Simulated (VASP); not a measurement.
Computed with PBE GGA, VASP's PBE PAW potentials (set 64) (plane waves; VASP).

The input files of a VASP run:

INCAR:
```
ALGO = Normal
DIPOL = 0.5 0.5 0.5
EDIFF = 1E-6
ENCUT = 400
GGA = PE
IDIPOL = 3
ISMEAR = 1
LASPH = .TRUE.
LCHARG = .FALSE.
LDIPOL = .TRUE.
LMAXMIX = 4
LORBIT = 11
LREAL = .FALSE.
LVHAR = .TRUE.
LWAVE = .FALSE.
NELM = 100
NELMIN = 4
PREC = Normal
SIGMA = 0.1
SYSTEM = TiCo(110) slab
```

**KPOINTS**
```
Automatic mesh
0
Gamma
9 7 1
0 0 0
```

**POSCAR**
```
TiCo(110) slab
1.0
  2.9692665255   0.0000000000   0.0000000000
  0.0000000000   4.1991774361   0.0000000000
  0.0000000000   0.0000000000  29.5931054505
Ti Co
7 7
Cart
  0.0000000000   2.0995887181   8.4544627953
  0.0000000000   0.0000000000  10.5992497081
  0.0000000000   2.0995887181  12.7032141927
  0.0000000000   0.0000000000  14.7965527253
  0.0000000000   2.0995887181  16.8898912578
  0.0000000000   0.0000000000  18.9938557424
  0.0000000000   2.0995887181  21.1386426552
  1.4846332628   0.0000000000   8.7331768829
  1.4846332628   2.0995887181  10.5660788051
  1.4846332628   0.0000000000  12.7182122804
  1.4846332628   2.0995887181  14.7965527253
  1.4846332628   0.0000000000  16.8748931701
  1.4846332628   2.0995887181  19.0270266454
  1.4846332628   0.0000000000  20.8599285676
```

POTCAR, in this order: Ti_sv Co (PBE.64 set). Program: vasp_std. Read from the step before: WAVECAR.

Output of the run:

**OSZICAR**
```
       N       E                     dE             d eps       ncg     rms          rms(c)
DAV:   1    -0.106703765029E+03   -0.10670E+03   -0.71462E-03  6192   0.762E-01    0.405E-01
DAV:   2    -0.106868621580E+03   -0.16486E+00   -0.70518E-01  5896   0.715E+00    0.439E+00
DAV:   3    -0.106703984163E+03    0.16464E+00   -0.69576E-01  6008   0.652E+00    0.977E-01
DAV:   4    -0.106701816756E+03    0.21674E-02   -0.41736E-02  5608   0.132E+00    0.273E-01
DAV:   5    -0.106701650506E+03    0.16625E-03   -0.71022E-03  5912   0.540E-01    0.125E-01
DAV:   6    -0.106701663032E+03   -0.12527E-04   -0.20932E-03  5408   0.343E-01    0.155E-01
DAV:   7    -0.106701569485E+03    0.93547E-04   -0.10919E-03  5576   0.251E-01    0.591E-02
DAV:   8    -0.106701546071E+03    0.23414E-04   -0.19639E-04  5496   0.109E-01    0.216E-02
DAV:   9    -0.106701544625E+03    0.14461E-05   -0.41504E-05  4968   0.372E-02    0.162E-02
DAV:  10    -0.106701543727E+03    0.89805E-06   -0.12248E-05  4672   0.252E-02    0.864E-03
DAV:  11    -0.106701543145E+03    0.58163E-06   -0.23370E-06  3056   0.136E-02
   1 F= -.10670154E+03 E0= -.10669993E+03  d E =-.483587E-02
```

**OUTCAR**
```
------------------------ aborting loop because EDIFF is reached ----------------------------------------
  FORCE on cell =-STRESS in cart. coord.  units (eV):
  Direction    XX          YY          ZZ          XY          YZ          ZX
  --------------------------------------------------------------------------------------
  Total       -3.7997563     -6.5858903     -1.1412755      0.0000000      0.0000000      0.0000000
  in kB      -16.4991804    -28.5970426     -4.9556102      0.0000000      0.0000000      0.0000000
  external PRESSURE =     -16.6839444 kB  Pullay stress =       0.0000000 kB
  volume of cell :      368.98
      direct lattice vectors                 reciprocal lattice vectors
     2.969266526  0.000000000  0.000000000     0.336783509  0.000000000  0.000000000
     0.000000000  4.199177436  0.000000000     0.000000000  0.238141878  0.000000000
     0.000000000  0.000000000 29.593105451     0.000000000  0.000000000  0.033791655
 POSITION                                       TOTAL-FORCE (eV/Angst)
 -----------------------------------------------------------------------------------
      0.00000      2.09959      8.45446         0.000000      0.000000     -0.011663
      0.00000      0.00000     10.59925         0.000000      0.000000      0.002804
      0.00000      2.09959     12.70321         0.000000     -0.000000      0.028140
      0.00000      0.00000     14.79655         0.000000      0.000000      0.000000
      0.00000      2.09959     16.88989         0.000000     -0.000000     -0.028140
      0.00000      0.00000     18.99386         0.000000      0.000000     -0.002804
      0.00000      2.09959     21.13864         0.000000      0.000000      0.011663
      1.48463      0.00000      8.73318         0.000000      0.000000     -0.016540
      1.48463      2.09959     10.56608         0.000000      0.000000      0.049300
      1.48463      0.00000     12.71821         0.000000      0.000000     -0.022048
      1.48463      2.09959     14.79655         0.000000      0.000000      0.000000
      1.48463      0.00000     16.87489         0.000000      0.000000      0.022048
      1.48463      2.09959     19.02703         0.000000      0.000000     -0.049300
      1.48463      0.00000     20.85993         0.000000      0.000000      0.016540
 -----------------------------------------------------------------------------------
    total drift:                                0.000000      0.000000      0.000000
  FREE ENERGIE OF THE ION-ELECTRON SYSTEM (eV)
  ---------------------------------------------------
  free  energy   TOTEN  =      -106.7015431454 eV

  energy  without entropy=     -106.6967072704  energy(sigma->0) =     -106.69993119

 total charge

# of ion       s       p       d       tot
------------------------------------------
    1        2.236   6.111   1.842  10.190
    2        2.256   6.196   1.909  10.362
    3        2.248   6.180   1.867  10.296
    4        2.250   6.185   1.879  10.314
    5        2.248   6.180   1.867  10.296
    6        2.256   6.196   1.909  10.362
    7        2.236   6.111   1.842  10.190
    8        0.536   0.393   7.362   8.292
    9        0.522   0.464   7.339   8.324
   10        0.527   0.450   7.355   8.332
   11        0.525   0.457   7.355   8.337
   12        0.527   0.450   7.355   8.332
   13        0.522   0.464   7.339   8.324
   14        0.536   0.393   7.362   8.292
--------------------------------------------------
tot         19.426  46.232  64.584 130.242
```
(Selected blocks of OUTCAR.)

The run did not end as a converged relaxation.

The cell is a thin slab with vacuum, built from TiCo (CsCl type): (110) face. The run is not spin-polarised, so no magnetic state was tried.
